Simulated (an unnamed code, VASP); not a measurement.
**Cross-check of Sb between VASP and the unnamed code**

Aim: how closely do two programs agree when they are given the same cell, functional and k mesh? The cell is taken from a series of runs on this material, whose earlier steps may have relaxed, scaled, displaced or heated it; both programs get it as it stands.

Method: plane waves, with VASP 6.6.1 beside it; PBE, in the unnamed code.

## 1. The starting structure

The cell holds 2 atoms: 2 Sb. Cell: a = 4.041 Å, b = 4.103 Å, c = 27.080 Å, α = 90.0°, β = 90.0°, γ = 119.5°. Vacuum lies along c.

## 2. VASP: zone-centre phonons, PBE, pair 1

Second derivatives magnify differences that forces hide, and they need a tight electronic threshold.

Lines of VASP's logs that name or quote its potential files are left out.

INCAR reads:

```
SYSTEM = Sb
PREC = Accurate
ENCUT = 500
EDIFF = 1E-08
NELM = 120
ISMEAR = 0
SIGMA = 0.01
LREAL = .FALSE.
ALGO = Normal
GGA = PE
NBANDS = 11
LORBIT = 11
LWAVE = .FALSE.
LCHARG = .FALSE.
ISIF = 2
IBRION = 8
LASPH = .TRUE.
GGA_COMPAT = .FALSE.
EFERMI = MIDGAP
NELMDL = -8
KPAR = 2
```

POSCAR reads:

```
Sb
1.0
    4.0407923958      0.0000000000      0.0000000000
   -2.0203961979      3.5708457818      0.0000000000
    0.0000000000      0.0000000000     27.0800000000
Sb
2
Direct
    0.3342752198      0.6685504394      0.3997102927
    0.6657247805      0.3314495608      0.3388421445
```

KPOINTS reads:

```
Automatic mesh
0
Gamma
9 9 1
0 0 0
```

The projector-augmented-wave data sets are Sb (PBE family, release 64).

Command:

```bash
$ mpirun -np 2 vasp_std
```

Numbers of over 12 decimals in the logs are rounded to 6 here.

Log:

```text
[banner, memory and clock lines left out]
running    2 mpi-ranks, on    1 nodes
 distrk:  each k-point on    1 cores,    2 groups
 distr:  one band on    1 cores,    1 groups

 POSCAR found type information on POSCAR Sb
 POSCAR found :  1 types and       2 ions
 LDA part: xc-table for (Slater+PW92), standard interpolation
 POSCAR, INCAR and KPOINTS ok, starting setup
 FFT: planning ... GRIDC
 FFT: planning ... GRID_SOFT
 FFT: planning ... GRID
 WAVECAR not read
 entering main loop
       N       E                     dE             d eps       ncg     rms          rms(c)
DAV:   1     0.556789565420E+02    0.55679E+02   -0.24410E+03   550   0.533E+02
DAV:   2    -0.337570729370E+01   -0.59055E+02   -0.54136E+02   886   0.847E+01
DAV:   3    -0.806246516703E+01   -0.46868E+01   -0.46771E+01   777   0.325E+01
DAV:   4    -0.814331657897E+01   -0.80851E-01   -0.80841E-01   675   0.517E+00
DAV:   5    -0.814553818666E+01   -0.22216E-02   -0.22216E-02   778   0.102E+00
DAV:   6    -0.814561780605E+01   -0.79619E-04   -0.79619E-04   718   0.153E-01
DAV:   7    -0.814562130244E+01   -0.34964E-05   -0.34964E-05   810   0.272E-02
DAV:   8    -0.814562135015E+01   -0.47709E-07   -0.47608E-07   729   0.284E-03    0.298E+00
DAV:   9    -0.811784732502E+01    0.27774E-01   -0.13973E-02   619   0.603E-01    0.184E+00
DAV:  10    -0.809906741095E+01    0.18780E-01   -0.37224E-02   665   0.982E-01    0.101E-01
DAV:  11    -0.809898581311E+01    0.81598E-04   -0.18314E-03   681   0.231E-01    0.388E-02
DAV:  12    -0.809879736105E+01    0.18845E-03   -0.24922E-04   782   0.821E-02    0.201E-02
DAV:  13    -0.809876835337E+01    0.29008E-04   -0.69266E-05   639   0.344E-02    0.125E-02
DAV:  14    -0.809879192924E+01   -0.23576E-04   -0.38848E-05   607   0.223E-02    0.690E-03
[...]
DAV:  19    -0.809903092374E+01   -0.75077E-05   -0.27503E-07   750   0.135E-03    0.336E-04
DAV:  20    -0.809903584566E+01   -0.49219E-05   -0.11781E-07   626   0.837E-04    0.147E-04
DAV:  21    -0.809903818594E+01   -0.23403E-05   -0.70497E-08   625   0.596E-04    0.560E-05
DAV:  22    -0.809903867034E+01   -0.48440E-06   -0.55610E-09   797   0.179E-04    0.274E-05
DAV:  23    -0.809903887980E+01   -0.20946E-06   -0.31517E-09   679   0.132E-04    0.953E-06
DAV:  24    -0.809903891353E+01   -0.33730E-07    0.54543E-10   672   0.346E-05    0.545E-06
DAV:  25    -0.809903893027E+01   -0.16738E-07    0.62596E-10   557   0.245E-05    0.137E-06
DAV:  26    -0.809903893298E+01   -0.27127E-08    0.76110E-10   471   0.787E-06
   1 F= -.80990389E+01 E0= -.80990389E+01  d E =0.000000E+00
 Linear response reoptimize wavefunctions to high precision
DAV:   1    -0.809903893342E+01   -0.43974E-09    0.76993E-10   567   0.371E-06
DAV:   2    -0.809903893343E+01   -0.11369E-10    0.77402E-10   458   0.773E-07
 Linear response DOF=           3
 Linear response progress:
  Degree of freedom:   1/  3
       N       E                     dE             d eps       ncg     rms          rms(c)
RMM:   1    -0.234462797931E-01   -0.23446E-01    0.20918E-02  1934   0.112E+00
RMM:   2    -0.229426813672E-01    0.50360E-03   -0.16831E-03  1444   0.239E-01    0.474E-02
RMM:   3    -0.229147700640E-01    0.27911E-04   -0.71158E-05  1419   0.532E-02    0.266E-02
RMM:   4    -0.228869535860E-01    0.27816E-04   -0.12736E-05  1526   0.226E-02    0.464E-03
RMM:   5    -0.228829431399E-01    0.40104E-05   -0.10734E-06  1600   0.666E-03    0.160E-03
RMM:   6    -0.228797528284E-01    0.31903E-05   -0.11620E-07  1616   0.205E-03    0.345E-04
RMM:   7    -0.228790954089E-01    0.65742E-06   -0.27217E-08  1668   0.633E-04    0.157E-04
RMM:   8    -0.228787080952E-01    0.38731E-06   -0.91421E-09  1619   0.270E-04    0.210E-05
RMM:   9    -0.228787609822E-01   -0.52887E-07   -0.62377E-09  1716   0.790E-05    0.124E-05
RMM:  10    -0.228787832693E-01   -0.22287E-07   -0.25290E-09  1610   0.382E-05    0.210E-06
RMM:  11    -0.228787830920E-01    0.17729E-09    0.67972E-10  1778   0.119E-05    0.105E-06
 first order change of Fermi-energy  -0.50567E-03
 force on displaced ion       1 direction 1 :  -5.957   0.001   0.001
 Linear response progress:
  Degree of freedom:   2/  3
       N       E                     dE             d eps       ncg     rms          rms(c)
RMM:   1    -0.239838449543E-01   -0.23984E-01    0.18032E-02  1139   0.112E+00
RMM:   2    -0.231303105948E-01    0.85353E-03   -0.17811E-03   893   0.250E-01    0.479E-02
RMM:   3    -0.231077250226E-01    0.22586E-04   -0.73532E-05   864   0.540E-02    0.268E-02
RMM:   4    -0.230809515112E-01    0.26774E-04   -0.12842E-05   930   0.227E-02    0.474E-03
RMM:   5    -0.230767870761E-01    0.41644E-05   -0.12197E-06   950   0.692E-03    0.164E-03
RMM:   6    -0.230733286297E-01    0.34584E-05   -0.17232E-07   989   0.213E-03    0.449E-04
RMM:   7    -0.230725412170E-01    0.78741E-06    0.70680E-09  1012   0.618E-04    0.215E-04
RMM:   8    -0.230721035821E-01    0.43763E-06   -0.13901E-09   993   0.292E-04    0.373E-05
RMM:   9    -0.230720620599E-01    0.41522E-07   -0.11744E-09  1043   0.961E-05    0.122E-05
RMM:  10    -0.230720980201E-01   -0.35960E-07   -0.53474E-10  1014   0.465E-05    0.333E-06
RMM:  11    -0.230721028406E-01   -0.48205E-08   -0.26748E-10  1059   0.129E-05    0.166E-06
 first order change of Fermi-energy   0.87321E+00
 force on displaced ion       1 direction 2 :  -0.000  -5.858  -0.126
 Linear response progress:
  Degree of freedom:   3/  3
       N       E                     dE             d eps       ncg     rms          rms(c)
RMM:   1    -0.430146749307E-01   -0.43015E-01    0.27663E-02  1088   0.114E+00
RMM:   2    -0.423641611973E-01    0.65051E-03   -0.17012E-03   920   0.239E-01    0.743E-02
RMM:   3    -0.420900438844E-01    0.27412E-03   -0.17753E-04   989   0.700E-02    0.432E-02
RMM:   4    -0.418763774158E-01    0.21367E-03   -0.15316E-04  1020   0.531E-02    0.131E-02
RMM:   5    -0.418639392649E-01    0.12438E-04   -0.66537E-06   997   0.144E-02    0.807E-03
RMM:   6    -0.418823231121E-01   -0.18384E-04   -0.18078E-06  1032   0.700E-03    0.309E-03
RMM:   7    -0.418893268475E-01   -0.70037E-05   -0.39507E-07  1024   0.308E-03    0.768E-04
RMM:   8    -0.418993276962E-01   -0.10001E-04   -0.10069E-06  1061   0.316E-03    0.695E-04
RMM:   9    -0.419005891301E-01   -0.12614E-05   -0.27976E-08  1040   0.593E-04    0.434E-04
RMM:  10    -0.419040314270E-01   -0.34423E-05   -0.21817E-07  1030   0.110E-03    0.228E-04
RMM:  11    -0.419044042471E-01   -0.37282E-06   -0.18500E-08  1078   0.292E-04    0.176E-04
RMM:  12    -0.419045987586E-01   -0.19451E-06   -0.92403E-08  1114   0.554E-04    0.500E-05
RMM:  13    -0.419046694540E-01   -0.70695E-07   -0.98515E-09  1106   0.167E-04    0.523E-05
RMM:  14    -0.419048745028E-01   -0.20505E-06   -0.22731E-08  1121   0.249E-04    0.324E-05
RMM:  15    -0.419048738856E-01    0.61723E-09   -0.20685E-09  1064   0.477E-05    0.128E-05
 first order change of Fermi-energy   0.20899E+01
 force on displaced ion       1 direction 3 :   0.000  -0.129  -9.363
 Linear response finished
```

From OUTCAR (step 2):

```text
ion  position               nearest neighbor table
   1  0.334  0.669  0.400-   2 2.87   2 2.87   2 2.88
   2  0.666  0.331  0.339-   1 2.87   1 2.87   1 2.88

  LATTYP: Found a base centered orthorhombic cell.
 ALAT       =     4.0407923958
 B/A-ratio  =     1.7673987832
 C/A-ratio  =     6.7016558505

 Subroutine GETGRP returns: Found  4 space group operations
 (whereof  2 operations were pure point group operations)

The static configuration has the point symmetry C_1h.
 The point group associated with its full space group is C_2h.

 Found     25 irreducible k-points:

   k-points           NKPTS =     25   k-points in BZ     NKDIM =     25   number of bands    NBANDS=     11

   dimension x,y,z NGX =    30 NGY =   30 NGZ =  200
   dimension x,y,z NGXF=    60 NGYF=   60 NGZF=  400

   ENCUT  =  500.0 eV  36.75 Ry    6.06 a.u.   7.37  7.48 49.37*2*pi/ulx,y,z

   NELECT =      10.0000    total number of electrons

 k-points in reciprocal lattice and weights: Automatic mesh
   0.00000000  0.00000000  0.00000000       0.012
   0.11111111  0.00000000  0.00000000       0.049
   0.22222222 -0.00000000  0.00000000       0.049
   0.33333333  0.00000000  0.00000000       0.049
   0.44444444 -0.00000000  0.00000000       0.049
   0.00000000  0.11111111  0.00000000       0.025
   0.11111111  0.11111111  0.00000000       0.049
   0.22222222  0.11111111  0.00000000       0.049
   0.33333333  0.11111111  0.00000000       0.049
[...]
0.00000000  0.44444444  0.00000000       0.025
   0.11111111  0.44444444  0.00000000       0.025

 average (electrostatic) potential at core
       1 -95.3251       2 -95.3251

  Total        0.6500775      0.1503557      0.1381296      0.0000000      0.0015438      0.0000000
  in kB        2.6655658      0.6165156      0.5663839      0.0000000      0.0063304      0.0000000
  external PRESSURE =       1.2828218 kB  Pullay stress =       0.0000000 kB

  energy-cutoff  :      500.00
  volume of cell :      390.74
      direct lattice vectors                 reciprocal lattice vectors
     4.040792396  0.000000000  0.000000000     0.247476213  0.140022849  0.000000000
    -2.020396198  3.570845782  0.000000000     0.000000000  0.280045698  0.000000000
     0.000000000  0.000000000 27.080000000     0.000000000  0.000000000  0.036927622

 POSITION                                       TOTAL-FORCE (eV/Angst)
 -----------------------------------------------------------------------------------
      0.00000      2.38729     10.82415        -0.000000      0.000892      0.085012
      2.02040      1.18356      9.17585         0.000000     -0.000892     -0.085012
 -----------------------------------------------------------------------------------
    total drift:                               -0.000000     -0.000001     -0.000002

 Eigenvectors and eigenvalues of the dynamical matrix
 ----------------------------------------------------

   1 f  =    6.132532 THz    38.531834 2PiTHz  204.559242 cm-1    25.362102 meV
             X         Y         Z           dx          dy          dz
      0.000000  2.387291 10.824155     0.000000    0.025753    0.706638
      2.020396  1.183555  9.175845    -0.000000   -0.025753   -0.706638

   2 f  =    4.890602 THz    30.728559 2PiTHz  163.132927 cm-1    20.225896 meV
             X         Y         Z           dx          dy          dz
      0.000000  2.387291 10.824155     0.707107    0.000000   -0.000000
      2.020396  1.183555  9.175845    -0.707107   -0.000000    0.000000

   3 f  =    4.847738 THz    30.459236 2PiTHz  161.703132 cm-1    20.048624 meV
             X         Y         Z           dx          dy          dz
      0.000000  2.387291 10.824155    -0.000000    0.706638   -0.025753
      2.020396  1.183555  9.175845     0.000000   -0.706638    0.025753

   4 f  =    0.000000 THz     0.000000 2PiTHz    0.000002 cm-1     0.000000 meV
             X         Y         Z           dx          dy          dz
      0.000000  2.387291 10.824155     0.496690   -0.183192    0.468764
      2.020396  1.183555  9.175845     0.496690   -0.183192    0.468764

   5 f  =    0.000000 THz     0.000000 2PiTHz    0.000001 cm-1     0.000000 meV
             X         Y         Z           dx          dy          dz
      0.000000  2.387291 10.824155     0.493454    0.047694   -0.504211
      2.020396  1.183555  9.175845     0.493454    0.047694   -0.504211

   6 f/i=    0.000000 THz     0.000001 2PiTHz    0.000003 cm-1     0.000000 meV
             X         Y         Z           dx          dy          dz
      0.000000  2.387291 10.824155    -0.099010   -0.681297   -0.161342
      2.020396  1.183555  9.175845    -0.099010   -0.681297   -0.161342

 ELASTIC MODULI CONTR FROM IONIC RELAXATION (kBar)
 Direction    XX          YY          ZZ          XY          YZ          ZX
 --------------------------------------------------------------------------------
 XX         -31.3948    -12.7004    -47.0681      0.0000    -24.3065      0.0000
 YY         -12.7004    -30.8619    -48.0357     -0.0000     21.2132     -0.0000
 ZZ         -47.0681    -48.0357   -103.2475     -0.0000     -1.4474     -0.0000
 XY           0.0000     -0.0000     -0.0000    -11.0799      0.0000    -26.2313
 YZ         -24.3065     21.2132     -1.4474      0.0000    -56.2878      0.0000
 ZX           0.0000     -0.0000     -0.0000    -26.2313      0.0000    -62.1020
 --------------------------------------------------------------------------------
```

## 3. The unnamed code: zone-centre phonons, PBE, pair 1

The unnamed code runs on its PAW soft_1 files.

The same cell, functional and mesh now go to the unnamed code, which takes its cutoff from its data sets.

input.yaml reads:

```yaml
crystal:
  lattice:
    - [4.0407923958, 0.0, 0.0]
    - [-2.0203961979, 3.5708457818, 0.0]
    - [0.0, 0.0, 27.08]
  atoms:
    - { symbol: Sb, position: [0.3342752196, 0.6685504393, 0.3997102927] }
    - { symbol: Sb, position: [0.6657247804, 0.3314495607, 0.3388421445] }
  periodic: [true, true, false]
kpoints:
  mp_grid: { grid: [9, 9, 1] }
hamiltonian:
  xc: pbe
  pseudopotentials: { kind: paw, paw: { folder: soft_1 } }
scf:
  occupations: { method: fixed }
output:
  eigenvalues: true
phonons:
  method: dfpt
```

Command:

```bash
$ dft run input.yaml --threads 4 --pin off --max-ram 16384MiB --backend cpu --events-out ev --progress --plain --runs-dir out
```

Log:

```text
Warning: crystal.symmetry: narrowed to the stabiliser of the run's FFT grids — unitary ops 4 → 2. A phonons.method: dfpt run fills in the rows of the dynamical matrix that it does not solve by its symmetry operations, which is exact only for operations that map its FFT grids onto themselves: filled in by any other, the frequencies could depend on the order in which like atoms are typed, or, by more than the grids' own error, on where the crystal sits among the grids' points. Excluded: 2 operations. The run can therefore solve more perturbations, solve them on more k-points, or both, and cost more. [rest of the remark cut]
Engine: dft, aarch64-unknown-linux-gnu
Pseudopotentials: kind: paw
Pseudopotential: Sb, paw, valence charge 15, recommended cutoff 420 eV (normal), soft_1/Sb.paw
Functional definition: PBE
  parameter kappa = 0.804
  parameter beta = 0.066725
  exchange = pbe_x(kappa = kappa, mu = beta*pi^2/3)
  correlation = pbe_c(beta = beta)
Crystal: 2 atoms, lattice volume = 390.739 Å³
Basis set: ecut = 420 eV, 7599 PW (Γ), exchange–correlation on 60×60×384 points (8 copies of the dense FFT grid, shifted against one another)
Bands: 19, of which v1, the nominal top of the filled ones, is band 15 counted from 1 (14 counted from 0)
Symmetry: 4 space group operations
k-points: 25 of 81 (irreducible under 2 space group operations, time reversal used)
Non-local potential: Sb, projectors of the file, l = 0: 2, l = 1: 2, l = 2: 2, l = 3: 1
PAW form: soft (Blöchl's): semilocal exchange-correlation on the pseudo side does not see the compensation charge
PAW one-centre angular grid: Sb, 590 points (default); XC on 64 Gauss nodes
Initial density: superposition of atomic densities (neutral atoms: chi_scale 0, normalization atom)
Initial wavefunctions: pseudopotential atomic-orbital guess
Functional: x = pbe(κ = 0.804, μ = 0.219515), c = pbe(β = 0.066725)
iter 1 solved again at ethr=8.00e-4 eV; its pass at ethr=3.10e-3 eV (dr2=2.40e-1 eV) is discarded
SCF iter   1: F=—  HF=-12969.017936 eV  |F-HF|=—  |Δ(HF+E_count)|=         —  Δρ=7.66e-3  dr2=2.44e-1  ethr=8.00e-4  ⟨swp⟩=2.2  Hψ=3435  notcnv=0  defer=41
preconditioner: auto → Resta (q_TF=auto, 1.779 Å⁻¹)  ε∞=1.5  [insulator: Δε(μ)=1.181 eV  Ē_g=8.037 eV  n_scr=20 (ndim 8)  ℏωp=5.9 eV  f_vac=0.767  ε∞_Penn≈1.5  vacuum switching on, ρ_ref=4.7e-3 e/Å³]
SCF iter   2: F=—  HF=-12968.988712 eV  |F-HF|=—  |Δ(HF+E_count)|=   2.92e-2  Δρ=4.02e-3  dr2=5.79e-2  ethr=8.00e-4  ⟨swp⟩=2.4  Hψ=575  notcnv=0  defer=49
SCF iter   3: F=—  HF=-12968.985881 eV  |F-HF|=—  |Δ(HF+E_count)|=   2.83e-3  Δρ=5.61e-4  dr2=5.77e-4  ethr=1.93e-4  ⟨swp⟩=4.0  Hψ=971  notcnv=0  defer=50
SCF iter   4: F=—  HF=-12968.985888 eV  |F-HF|=—  |Δ(HF+E_count)|=   7.65e-6  Δρ=1.18e-4  dr2=5.42e-5  ethr=1.92e-6  ⟨swp⟩=2.9  Hψ=1017  notcnv=0  defer=50
SCF iter   5: F=—  HF=-12968.985903 eV  |F-HF|=—  |Δ(HF+E_count)|=   1.50e-5  Δρ=4.63e-5  dr2=6.10e-6  ethr=1.81e-7  ⟨swp⟩=3.8  Hψ=1054  notcnv=0  defer=50
SCF iter   6: F=—  HF=-12968.985912 eV  |F-HF|=—  |Δ(HF+E_count)|=   8.64e-6  Δρ=1.17e-5  dr2=4.86e-7  ethr=2.03e-8  ⟨swp⟩=2.0  Hψ=594  notcnv=0  defer=50
SCF iter   7: F=—  HF=-12968.985948 eV  |F-HF|=—  |Δ(HF+E_count)|=   3.58e-5  Δρ=1.83e-6  dr2=1.35e-8  ethr=1.62e-9  ⟨swp⟩=3.5  Hψ=997  notcnv=0  defer=49
SCF iter   8: F=—  HF=-12968.985948 eV  |F-HF|=—  |Δ(HF+E_count)|=   8.03e-9  Δρ=3.19e-7  dr2=3.89e-10  ethr=4.48e-11  ⟨swp⟩=3.3  Hψ=990  notcnv=0  defer=48
SCF iter   9: F=-12968.985948 eV  HF=-12968.985948 eV  |F-HF|=9.09e-12  |Δ(HF+E_count)|=  3.64e-11  Δρ=3.68e-8  dr2=5.32e-12  ethr=1.00e-12  ⟨swp⟩=22.3  Hψ=4882  notcnv=0
SCF 1 converged in 9 iterations: F = -12968.985948 eV  dr2 = 5.32e-12
  greatest PAW one-centre occupation: 0.996 electrons in one spin orbital (limit 2), on the Sb atom at site 1 (counted from 0), in its partial waves of l = 2
DFPT response loops at Γ: preconditioner auto → none (the input reference at scf.mixing.eps_inf says where Resta's filter doesn't serve); β = 0.50; Broyden in place of MSR1
SCF converged after 9 iterations
Free energy (F): -12968.985948 eV
Harris-Foulkes:  -12968.985948 eV  (|F-HF|=9.09e-12)
Internal energy: -12968.985948 eV  (E = F + TS)
E sigma→0 (E₀):  -12968.985948 eV
Fermi energy:    -4.640928 eV
--- Per-component energies (eV) ---
  E_band       = -757.447242
  E_kinetic    = 324.150927
  E_local      = -35248.371413  (includes V_loc(G=0)·N_el)
  E_nonlocal   = 779.423524
  E_hartree    = 17140.620293
  E_xc         = -196.541153
  E_vxc        = -179.820188  (∫ρ·V_xc dr)
  E_paw        = -9087.209202  (= ΣΔE_a)
  E_vpaw       = -714.071207  (= ΣTr[D̂ρ^β])
  E_aug_tail   = 0.000275  (compensation charges beyond the density's cutoff)
  E_ewald      = 13318.940800
  E_smearing   = -0.000000  (= −TS)
  E_closure    = -0.000000  (closes the sum)
  Σ components = -12968.985948   (vs F -12968.985948, Δ=0.00e0)
--- Band table (eV; the first three rows and the last of 25) ---
  k-point 0: bands = [... 11 lower, -11.1707, -5.4872, -4.8064, -4.6409, -3.0931, -1.9777 (-1.9777°), -1.8925, -0.5359]
  k-point 1: bands = [... 11 lower, -11.1652, -5.9116, -5.4323, -4.9231, -2.5613, -1.9474, -1.6271, -0.3560]
  k-point 2: bands = [... 11 lower, -11.2591, -7.2405, -5.4563, -5.3871, -3.2288, -1.2728 (-1.2727°), -1.2435, -0.0463]
  k-point 24: bands = [... 11 lower, -11.9554, -7.5204, -7.5177, -5.6500, -2.5204, -2.3627, -0.9807, 0.9615]
  ° read free of the cell's end (the report's vacuum.weakly_bound_levels)
--- Phonons (Γ-DFPT): 6 representative perturbations + reference, on 25 of 81 k-points (Σ response iterations 22) ---
  ASR residual: 1.073e-4 → 0.000e0 eV/Å²; symmetrization residual: 6.267e-6 eV/Å²
  The last average, over the group as it would stand without the narrowing to the FFT grids, took up to 1.776e-15 eV/Å² of the zone centre's force constants
  ASR residual per site (eV/Å²): 1.07e-4 1.03e-4
  Γ frequencies (cm⁻¹): 0.00 0.00 0.00 159.76 161.18 200.98
  non-analytic LO–TO correction: not included (Born effective charges unavailable; polar crystals: no LO–TO splitting at Γ)
```

The job ended after 35 s (4 threads of Arm Neoverse V1, shared host; peak memory 1.1 GiB).

The column dr2 measures how far the density is from self-consistency, as an energy; F and HF (Harris–Foulkes) agree once it is small.

## 4. Differences

Known differences besides the potentials themselves: fixed occupations in the unnamed code, narrow Gaussian smearing in VASP; the unnamed code cuts the interaction across the vacuum, VASP repeats the sheet without a dipole correction; the data sets hold 30 valence electrons in the unnamed code (on its PAW soft_1 files) and 10 in VASP; the cutoff is 420 eV in the unnamed code and 500 eV in VASP. Total energies have different zeros and are not compared.

Compared:

```tsv
quantity	unnamed code	VASP	difference
optical mode 1 (cm⁻¹)	159.8	161.7	-1.20 %
optical mode 2 (cm⁻¹)	161.2	163.1	-1.20 %
optical mode 3 (cm⁻¹)	201.0	204.6	-1.75 %
```

Modes are paired by rising frequency, not by their patterns, so a pair may set unlike modes beside each other; they are those without the splitting of longitudinal modes. Where the cell holds vacuum, a pressure given here is an average over it and none of the material.

(Part 1 of 2 ends here.)

[Lines on the potential files, build, host, timing and source positions are cut from VASP's logs without a mark.]

[Logs are printed without paths, hosts, clocks, repeated set-up lines and the standing remarks that a program may print on its own settings, such as how far it seeks lower states.]

[Hosts, paths, dates, database ids (printed as entryN), source tags and the programs' standing remarks are cut or masked in the printed files.]

[VASP runs that did not converge can be left out without a line of their own.]
